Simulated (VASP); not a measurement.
Consider the following.

```
TaC
1.0
    0.00000     2.23378     2.23378
    2.23378     0.00000     2.23378
    2.23378     2.23378     0.00000
Ta C
1 1
Cartesian
  0.00000   0.00000   0.00000
  2.23378   2.23378   2.23378
```

Level of theory: r2SCAN meta-GGA, VASP's PBE PAW potentials (set 64) (plane waves; VASP). Numerical set-up: 520 eV cut-off, 16×16×16 Γ-centred mesh, tetrahedra with Blöchl corrections, potentials Ta_pv C.

Unless said otherwise, spin-orbit coupling is left out, though it shifts the bands of the heavy elements here.

Problem. What does the run give for the energy per atom (σ→0), band gap (over mesh and band path) with the smallest direct gap where there is one?

Solution. 
| Quantity | Result |
|---|---|
| band gap (over mesh and band path) | none (metal, semimetal or under 0.01 eV) |
| energy per atom (σ→0) | -29.929 eV/atom |

The absolute energy has meaning only against runs of the same code, potentials and settings.

The compound is TaC in the rock salt structure. It was relaxed first. The electron count is odd and the run is not spin-polarised, which forces a metal.
